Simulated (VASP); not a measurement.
# Sr2MgAl3: Ti into a neighbouring Al vacancy, part 3 of 5

Wanted: the minimum-energy path in Sr2MgAl3 for this move: Ti into a neighbouring Al vacancy. The start is a cell from a database of measured crystal structures.

VASP 6.6.1, plane waves and PAW; the level of theory is named at each step.

So far. Step 2 (Relax the host): An edge changed by 6 % against the database cell. In a metal the coarse mesh may share the blame. Step 3 (Relax the host again, on a new basis): The start already met the threshold, so nothing moved.

## (4) Relax the start

This step: PBE; plane waves and PAW (Sr_sv, Al, Ti, Mg) (VASP 6.6.1).

System of this step: Sr8Mg4TiAl10. The cell holds 23 atoms: 8 Sr, 10 Al, 1 Ti and 4 Mg. Its edges and angles: a = 6.029 Å, b = 6.029 Å, c = 19.098 Å, α = 90.0°, β = 90.0°, γ = 120.0°. It derives from Sr2MgAl3. The structure's axis is c. Nearest the centre at fractional (0.413, 0.587, 0.375): Ti19 at 1.45 Å, Al15 at 2.49 Å, Sr3 at 3.15 Å, Sr5 at 3.16 Å, Sr1 at 3.17 Å, Sr8 at 3.17 Å, Mg23 at 3.92 Å, Mg20 at 3.94 Å.

A path needs two true minima; the start is relaxed with symmetry off.

Contents of INCAR:

```
SYSTEM = Sr8Mg4TiAl10
PREC = Normal
ENCUT = 280
EDIFF = 1E-05
NELM = 120
ISMEAR = 1
SIGMA = 0.15
LREAL = Auto
ALGO = Fast
GGA = PE
NBANDS = 84
LASPH = .TRUE.
LORBIT = 11
LWAVE = .FALSE.
LCHARG = .FALSE.
NCORE = 3
IBRION = 2
NSW = 60
ISIF = 2
EDIFFG = -0.05
POTIM = 0.4
MAXMIX = 40
ISYM = 0
```

Contents of POSCAR:

```
Sr8Mg4TiAl10
1.0
    6.0290786776      0.0000000000      0.0000000000
   -3.0145393388      5.2213352963      0.0000000000
    0.0000000000      0.0000000000     19.0982079942
Sr Al Ti Mg
8 10 1 4
Direct
    0.6693866367      0.3364804905      0.4662866865
    0.6640777147      0.3368012426      0.9664080984
    0.3326650901      0.6688926034      0.2163224336
    0.3343634810      0.6667755363      0.7165131746
    0.6639116514      0.3327093169      0.2835544691
    0.6687292697      0.3334854864      0.7837530872
    0.3302469630      0.6656815078      0.0340678801
    0.3348975033      0.6716234976      0.5351136139
    0.6399368131      0.8190384063      0.8748169754
    0.8252828132      0.1745441922      0.1252275836
    0.8311698051      0.1694663197      0.6246045650
    0.1817408210      0.3499288475      0.8756943723
    0.3425901763      0.1674129966      0.1251753722
    0.3454626717      0.1690245503      0.6242845123
    0.1716774525      0.8226553417      0.3748970899
    0.1741107431      0.8264104649      0.8744698019
    0.8299505484      0.6559618677      0.1253359983
    0.8249611488      0.6553508567      0.6244748827
    0.1745895397      0.3433462769      0.3759576471
   -0.0024581831     -0.0047832549      0.2496712786
    0.0007019263      0.0010449103      0.7489714343
   -0.0032911923      0.0007644961     -0.0004887889
    0.0022358786      0.0029092923      0.4982733591
```

Contents of KPOINTS:

```
Automatic mesh
0
Gamma
4 4 1
0 0 0
```

The projector-augmented-wave data sets are Sr_sv, Al, Ti and Mg (PBE family, release 64).

Command:

```sh
mpirun -np 3 vasp_std
```

The log of the run:

```text
[banner, memory and clock lines left out]
running    3 mpi-ranks, on    1 nodes
 distrk:  each k-point on    3 cores,    1 groups
 distr:  one band on    3 cores,    1 groups

 POSCAR found type information on POSCAR SrAlTiMg
 POSCAR found :  4 types and      23 ions
 LDA part: xc-table for (Slater+PW92), standard interpolation
 POSCAR, INCAR and KPOINTS ok, starting setup
 FFT: planning ... GRIDC
 FFT: planning ... GRID_SOFT
 FFT: planning ... GRID
 WAVECAR not read
 entering main loop
       N       E                     dE             d eps       ncg     rms          rms(c)
DAV:   1     0.520036311848E+03    0.52004E+03   -0.36128E+04  1728   0.765E+02
DAV:   2    -0.146346208595E+02   -0.53467E+03   -0.51789E+03  1928   0.213E+02
DAV:   3    -0.662826269605E+02   -0.51648E+02   -0.50819E+02  2296   0.508E+01
DAV:   4    -0.708827979664E+02   -0.46002E+01   -0.45656E+01  2968   0.152E+01
DAV:   5    -0.711329566762E+02   -0.25016E+00   -0.25002E+00  2448   0.311E+00    0.544E+01
RMM:   6    -0.960441010665E+02   -0.24911E+02   -0.12855E+02  2212   0.230E+01    0.441E+01
RMM:   7    -0.833628394413E+02    0.12681E+02   -0.24578E+01  1872   0.948E+00    0.378E+01
RMM:   8    -0.746987560370E+02    0.86641E+01   -0.18078E+01  2087   0.653E+00    0.139E+01
RMM:   9    -0.673988247934E+02    0.72999E+01   -0.46151E+00  1916   0.520E+00    0.856E+00
RMM:  10    -0.667312576389E+02    0.66757E+00   -0.16116E+00  2223   0.174E+00    0.687E+00
RMM:  11    -0.669475251497E+02   -0.21627E+00   -0.30306E-01  2466   0.839E-01    0.733E+00
RMM:  12    -0.666642169482E+02    0.28331E+00   -0.14261E-01  2155   0.683E-01    0.671E+00
RMM:  13    -0.659504128713E+02    0.71380E+00   -0.19580E+00  2175   0.197E+00    0.290E+00
RMM:  14    -0.658680623933E+02    0.82350E-01   -0.22203E-01  2173   0.612E-01    0.221E+00
RMM:  15    -0.659494904770E+02   -0.81428E-01   -0.80339E-02  2232   0.443E-01    0.354E+00
RMM:  16    -0.659765675301E+02   -0.27077E-01   -0.13133E+00  2240   0.164E+00    0.490E+00
RMM:  17    -0.658676214521E+02    0.10895E+00   -0.10255E-01  2532   0.427E-01    0.331E+00
RMM:  18    -0.658071749154E+02    0.60447E-01   -0.27970E-02  2382   0.288E-01    0.136E+00
RMM:  19    -0.657962777649E+02    0.10897E-01   -0.20866E-02  2336   0.185E-01    0.258E-01
RMM:  20    -0.657973235891E+02   -0.10458E-02   -0.55462E-03  2597   0.104E-01    0.390E-01
RMM:  21    -0.657971386877E+02    0.18490E-03   -0.11483E-03  2360   0.563E-02    0.338E-01
RMM:  22    -0.657970441637E+02    0.94524E-04   -0.53415E-04  2188   0.404E-02    0.322E-01
RMM:  23    -0.657963498774E+02    0.69429E-03   -0.18071E-03  2174   0.650E-02    0.727E-02
RMM:  24    -0.657964167111E+02   -0.66834E-04   -0.47629E-04  2070   0.284E-02    0.106E-01
RMM:  25    -0.657963382957E+02    0.78415E-04   -0.14566E-04  2001   0.238E-02    0.253E-02
RMM:  26    -0.657963436521E+02   -0.53564E-05   -0.37739E-05  1640   0.135E-02
   1 F= -.65796344E+02 E0= -.65793293E+02  d E =-.657963E+02
 curvature:   0.00 expect dE= 0.000E+00 dE for cont linesearch  0.000E+00
 trial: gam= 0.00000 g(F)=  0.271E-01 g(S)=  0.000E+00 ort = 0.000E+00 (trialstep = 0.100E+01)
 search vector abs. value=  0.271E-01
 bond charge predicted
       N       E                     dE             d eps       ncg     rms          rms(c)
DAV:   1    -0.658194017155E+02   -0.23063E-01   -0.77245E-01  2024   0.254E+00    0.419E-01
RMM:   2    -0.658232596023E+02   -0.38579E-02   -0.27017E-02  1989   0.526E-01    0.616E-01
RMM:   3    -0.658211269831E+02    0.21326E-02   -0.66451E-03  2363   0.238E-01    0.113E-01
RMM:   4    -0.658211550900E+02   -0.28107E-04   -0.14177E-03  2796   0.986E-02    0.754E-02
RMM:   5    -0.658211692813E+02   -0.14191E-04   -0.43425E-04  2674   0.566E-02    0.531E-02
RMM:   6    -0.658211765821E+02   -0.73008E-05   -0.23796E-04  2498   0.409E-02    0.170E-02
RMM:   7    -0.658211916996E+02   -0.15117E-04   -0.12395E-04  2294   0.318E-02    0.225E-02
RMM:   8    -0.658211978827E+02   -0.61831E-05   -0.82001E-05  2040   0.273E-02
   2 F= -.65821198E+02 E0= -.65818183E+02  d E =-.248542E-01
[... from here on, the cycles between the ionic steps are left out ...]
   3 F= -.65869371E+02 E0= -.65866369E+02  d E =-.730270E-01
[...]
WARNING in EDDRMM: call to ZHEGV failed, returncode =   6  3     48
   4 F= -.65847590E+02 E0= -.65845262E+02  d E =-.512463E-01
[...]
WARNING in EDDRMM: call to ZHEGV failed, returncode =   8  4     47
   5 F= -.65879671E+02 E0= -.65876835E+02  d E =-.833272E-01
   6 F= -.65891497E+02 E0= -.65888578E+02  d E =-.118263E-01
[...]
WARNING in EDDRMM: call to ZHEGV failed, returncode =   8  4     35
[...]
WARNING in EDDRMM: call to ZHEGV failed, returncode =   8  4     67
WARNING in EDDRMM: call to ZHEGV failed, returncode =   6  3     54
WARNING in EDDRMM: call to ZHEGV failed, returncode =   6  3     43
   7 F= -.65912573E+02 E0= -.65909835E+02  d E =-.329026E-01
[...]
WARNING in EDDRMM: call to ZHEGV failed, returncode =   6  3     40
[...]
WARNING in EDDRMM: call to ZHEGV failed, returncode =   8  4     41
[...]
WARNING in EDDRMM: call to ZHEGV failed, returncode =   6  3     58
   8 F= -.65883047E+02 E0= -.65880980E+02  d E =-.337640E-02
[...]
WARNING in EDDRMM: call to ZHEGV failed, returncode =   6  3     52
   9 F= -.65914806E+02 E0= -.65912208E+02  d E =-.351347E-01
[...]
WARNING in EDDRMM: call to ZHEGV failed, returncode =   6  3     38
  10 F= -.65925598E+02 E0= -.65923417E+02  d E =-.107928E-01
[...]
WARNING in EDDRMM: call to ZHEGV failed, returncode =   6  3     57
[...]
WARNING in EDDRMM: call to ZHEGV failed, returncode =   8  4     47
  11 F= -.65931585E+02 E0= -.65929949E+02  d E =-.167791E-01
[...]
WARNING in EDDRMM: call to ZHEGV failed, returncode =   6  3     40
  12 F= -.65937094E+02 E0= -.65935430E+02  d E =-.550973E-02
  13 F= -.65938840E+02 E0= -.65937129E+02  d E =-.725512E-02
 curvature:  -9.42 expect dE=-0.953E-02 dE for cont linesearch -0.899E-05
 trial: gam= 0.49749 g(F)=  0.101E-02 g(S)=  0.000E+00 ort =-0.489E-04 (trialstep = 0.638E+01)
 search vector abs. value=  0.158E-02
 bond charge predicted
       N       E                     dE             d eps       ncg     rms          rms(c)
DAV:   1    -0.659380573691E+02    0.77415E-03   -0.20717E+00  1696   0.411E+00    0.522E-01
RMM:   2    -0.659415217319E+02   -0.34644E-02   -0.52441E-02  1988   0.769E-01    0.539E-01
RMM:   3    -0.659424122129E+02   -0.89048E-03   -0.14063E-02  2446   0.342E-01    0.362E-01
RMM:   4    -0.659422429315E+02    0.16928E-03   -0.24639E-03  2831   0.137E-01    0.223E-01
WARNING in EDDRMM: call to ZHEGV failed, returncode =   6  3     43
RMM:   5    -0.659421214317E+02    0.12150E-03   -0.10966E-03  2728   0.869E-02    0.110E-01
RMM:   6    -0.659421699156E+02   -0.48484E-04   -0.44091E-04  2579   0.570E-02    0.989E-02
RMM:   7    -0.659421539570E+02    0.15959E-04   -0.25807E-04  2471   0.467E-02    0.532E-02
RMM:   8    -0.659421676432E+02   -0.13686E-04   -0.17838E-04  2197   0.380E-02    0.486E-02
RMM:   9    -0.659421743334E+02   -0.66902E-05   -0.12904E-04  2075   0.333E-02    0.347E-02
RMM:  10    -0.659421796565E+02   -0.53231E-05   -0.10840E-04  2066   0.307E-02    0.219E-02
RMM:  11    -0.659421852859E+02   -0.56294E-05   -0.73341E-05  1950   0.266E-02
  14 F= -.65942185E+02 E0= -.65940188E+02  d E =-.334542E-02
 trial-energy change:   -0.003345  1 .order   -0.003763   -0.006307   -0.001219
 step:   7.9132(harm=  7.9132)  dis= 0.02502  next Energy=   -65.942749 (dE=-0.391E-02)
 reached required accuracy - stopping structural energy minimisation
```

Run time: 12 min. Hardware: 3 MPI ranks of AMD EPYC 7R43, shared host; peak memory 0.5 GiB.

From OUTCAR (step 4):

```text
 Found     10 irreducible k-points:

   k-points           NKPTS =     10   k-points in BZ     NKDIM =     10   number of bands    NBANDS=     84

   dimension x,y,z NGX =    28 NGY =   28 NGZ =   80
   dimension x,y,z NGXF=    56 NGYF=   56 NGZF=  160

   ENCUT  =  280.0 eV  20.58 Ry    4.54 a.u.   8.23  8.23 26.06*2*pi/ulx,y,z

   NELECT =     122.0000    total number of electrons

 E-fermi :   3.6246

 k-point     1 :       0.0000    0.0000    0.0000
  band No.  band energies     occupation
    ...
     59       3.0281      2.00000
     60       3.0818      2.00000
     61       3.2606      2.00319
     62       3.5923      1.35546
     63       3.6493      0.72602
     64       3.7682     -0.04016
     65       3.8091     -0.07091
     66       3.8229     -0.06837
     67       3.9544     -0.00799
     68       4.1743     -0.00000
    ...

 k-point     2 :       0.2500    0.0000    0.0000
  band No.  band energies     occupation
    ...
     58       3.1920      2.00035
     59       3.1961      2.00041
     60       3.2663      2.00375
     61       3.4531      2.06863
     62       3.5324      1.85299
     63       3.6765      0.45134
     64       3.7273      0.09115
     65       3.8243     -0.06791
     66       3.8526     -0.05355
     67       4.0853     -0.00012
    ...

  Total        4.0664135      0.9986437      5.2493626      1.0628759     -0.0013929      0.0261705
  in kB       10.8366980      2.6613133     13.9891718      2.8324875     -0.0037119      0.0697424
  external PRESSURE =       9.1623944 kB  Pullay stress =       0.0000000 kB

  energy-cutoff  :      280.00
  volume of cell :      601.21
      direct lattice vectors                 reciprocal lattice vectors
     6.029078678  0.000000000  0.000000000     0.165862821  0.095760945  0.000000000
    -3.014539339  5.221335296  0.000000000     0.000000000  0.191521889  0.000000000
     0.000000000  0.000000000 19.098207994     0.000000000  0.000000000  0.052360934

 POSITION                                       TOTAL-FORCE (eV/Angst)
 -----------------------------------------------------------------------------------
      3.01828      1.77387      8.97235        -0.019496     -0.010370      0.003245
      3.00867      1.73608     18.41704         0.005147      0.014615      0.002985
     -0.00110      3.50590      4.13420        -0.016314     -0.010616     -0.001323
      0.00055      3.48398     13.67791         0.005933      0.009327     -0.013608
      3.01009      1.77277      5.35127        -0.006123     -0.009960     -0.008937
      3.00963      1.73905     15.00421         0.007906      0.008754     -0.014176
     -0.00100      3.48189      0.64460         0.004051      0.003777      0.012485
      0.00626      3.50904     10.19004        -0.021012     -0.015657     -0.007307
      1.45441      4.31358     16.70960         0.012302      0.006839     -0.001383
      4.46512      0.91689      2.32716         0.002724      0.005978      0.013511
      4.47314      0.92035     11.99379        -0.005255      0.000098     -0.016710
     -0.00768      1.79970     16.71003        -0.012534      0.007976     -0.001921
      1.56663      0.92351      2.32258        -0.005352      0.012963      0.005103
      1.57158      0.92752     11.99730        -0.006759      0.009929     -0.003099
     -1.51901      4.32514      7.16177         0.021246     -0.003174     -0.004623
     -1.46579      4.30402     16.70738         0.004821     -0.000271      0.007522
      3.01622      3.43637      2.33138        -0.000057      0.009745      0.024617
      3.01693      3.43643     11.98927         0.010904      0.017888     -0.023909
     -0.02809      1.46641      7.15820        -0.003351     -0.012984      0.009635
      0.03393      0.04682      4.61258         0.001923     -0.020986     -0.004329
      3.01265      5.21734     14.34978         0.008223     -0.004268      0.003091
      3.00855      5.21382     19.06678         0.015157      0.001337      0.006534
      0.04242      0.04847      9.70573        -0.004084     -0.020938      0.012596
 -----------------------------------------------------------------------------------
    total drift:                               -0.007595      0.003270     -0.001536

  FREE ENERGIE OF THE ION-ELECTRON SYSTEM (eV)
  ---------------------------------------------------
  free  energy   TOTEN  =       -65.9421852859 eV

  energy  without entropy=      -65.9361945905  energy(sigma->0) =      -65.94018839

 total charge
# of ion       s       p       d       tot
------------------------------------------
    1        2.047   5.734   0.236   8.016
    2        2.033   5.749   0.261   8.043
    3        2.038   5.734   0.249   8.021
    4        2.034   5.749   0.255   8.038
    5        2.047   5.734   0.236   8.016
    6        2.033   5.749   0.261   8.043
    7        2.034   5.749   0.255   8.037
    8        2.038   5.734   0.249   8.021
    9        0.446   0.333   0.000   0.779
   10        0.448   0.331   0.000   0.779
   11        0.448   0.331   0.000   0.779
   12        0.447   0.333   0.000   0.779
   13        0.447   0.335   0.000   0.782
   14        0.447   0.335   0.000   0.782
   15        0.455   0.335   0.000   0.790
   16        0.446   0.333   0.000   0.780
   17        0.443   0.337   0.000   0.780
   18        0.443   0.337   0.000   0.780
   19        0.442   0.321   2.219   2.982
   20        0.219   0.149   0.013   0.381
   21        0.200   0.152   0.014   0.367
   22        0.200   0.152   0.014   0.367
   23        0.219   0.149   0.013   0.381
--------------------------------------------------
tot         22.052  50.196   4.273  76.521

[... 1 part as in an earlier step ...]

[... 7 further parts left out ...]
```

The data set Ti keeps the semicore shell frozen, which is cheaper and a little less accurate.

The steps of the relaxation:

```
step  energy less that of the first step (eV)  largest force (eV/Å)
   1                                   0.0000                0.3130
   2                                  -0.0249                0.2761
   3                                  -0.0730                0.1785
   4                                  -0.0512                0.2620
   5                                  -0.0833                0.1956
   6                                  -0.0952                0.1764
   7                                  -0.1162                0.1368
   8                                  -0.0867                0.2469
   9                                  -0.1185                0.1204
  10                                  -0.1293                0.1007
  11                                  -0.1352                0.1160
  12                                  -0.1407                0.0840
  13                                  -0.1425                0.0613
  14                                  -0.1458                0.0318
```

The atoms that moved most (Å):

```
atom      dx      dy      dz  length
Ti19  -0.046  -0.326  -0.022   0.330
Mg23   0.038   0.033   0.190   0.196
Mg20   0.034   0.072  -0.156   0.175
Al14  -0.002   0.045   0.075   0.087
Al13   0.006   0.049  -0.068   0.084
Al15  -0.074   0.030   0.002   0.080
Al11  -0.027   0.036   0.065   0.079
 Al9   0.065   0.037   0.002   0.075
```

The relaxed structure:

```xyz
23
Lattice="6.0291 0.0000 0.0000 -3.0145 5.2213 0.0000 0.0000 0.0000 19.0982" Properties=species:S:1:pos:R:3 pbc="T T T"
Sr    3.0183    1.7739    8.9724
Sr    3.0087    1.7361   18.4170
Sr   -0.0011    3.5059    4.1342
Sr    0.0005    3.4840   13.6779
Sr    3.0101    1.7728    5.3513
Sr    3.0096    1.7391   15.0042
Sr   -0.0010    3.4819    0.6446
Sr    0.0063    3.5090   10.1900
Al    1.4544    4.3136   16.7096
Al    4.4651    0.9169    2.3272
Al    4.4731    0.9204   11.9938
Al   -0.0077    1.7997   16.7100
Al    1.5666    0.9235    2.3226
Al    1.5716    0.9275   11.9973
Al   -1.5190    4.3251    7.1618
Al   -1.4658    4.3040   16.7074
Al    3.0162    3.4364    2.3314
Al    3.0169    3.4364   11.9893
Ti   -0.0281    1.4664    7.1582
Mg    0.0339    0.0468    4.6126
Mg   -0.0019   -0.0040   14.3498
Mg   -0.0060   -0.0075   -0.0314
Mg    0.0424    0.0485    9.7057
```

Numbers from this step:

| Item | Value |
| --- | --- |
| electronic cycles | 219 |
| electrons | 122 |
| free energy (TOTEN) | -65.9422 eV |
| energy at zero smearing | -65.9402 eV |
| Fermi energy | 3.625 eV |

The run ended after 14 ionic steps, 0.146 eV below its first step, once the forces on the free atoms met EDIFFG = -0.05.

(Part 3 of 5 ends here.)

[Lines on the potential files, build, host, timing and source positions are cut from VASP's logs without a mark.]

[Logs are printed without paths, hosts, clocks, repeated set-up lines and the standing remarks that a program may print on its own settings, such as how far it seeks lower states.]

[Hosts, paths, dates, database ids (printed as entryN), source tags and the programs' standing remarks are cut or masked in the printed files.]

[Runs that stopped without an error message from VASP are left out.]
